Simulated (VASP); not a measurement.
Te (relaxed from the lonsdaleite structure, space group P6_3/mmc): computed properties

All values below come from r2SCAN meta-GGA, VASP's PBE PAW potentials (set 64) (plane waves; VASP 6.6.1).

| Property | Result |
|---|---|
| space group | P6_3/mmc (194) |
| cell | a = 4.9636 Å, b = 4.9636 Å, c = 10.2766 Å, α = 90.00°, β = 90.00°, γ = 120.00° |
| volume per atom | 54.82 Å³/atom |
| band gap (over mesh and band path) | none (metal, semimetal or under 0.01 eV) |
| band gap with spin-orbit coupling | none (metallic) |
| density | 3.87 g/cm³ |

```cif
data_Te4
_chemical_formula_sum 'Te4'
_space_group_name_H-M_alt 'P 1'
_space_group_IT_number 1
_cell_length_a 4.96358
_cell_length_b 4.96358
_cell_length_c 10.27661
_cell_angle_alpha 90.000
_cell_angle_beta 90.000
_cell_angle_gamma 120.000
loop_
_space_group_symop_operation_xyz
  'x, y, z'
loop_
_atom_site_label
_atom_site_type_symbol
_atom_site_fract_x
_atom_site_fract_y
_atom_site_fract_z
_atom_site_occupancy
Te1 Te 0.33333 0.66667 0.03437 1
Te2 Te 0.66667 0.33333 0.53437 1
Te3 Te 0.66667 0.33333 0.96563 1
Te4 Te 0.33333 0.66667 0.46563 1
```

Unless said otherwise, spin-orbit coupling is left out, though it shifts the bands of the heavy elements here.

The structure was generated: Te was put into the lonsdaleite type (P6_3/mmc), which need not be its known phase. It was relaxed first, which changed the volume by +65 % and pulled the fourfold-bonded network apart into buckled honeycomb layers, with three near neighbours per atom. The results are for this layered, hypothetical structure, neither true lonsdaleite-type Te nor the helical chains of ordinary tellurium. Symmetry was kept, so distortions that lower it aren't found.
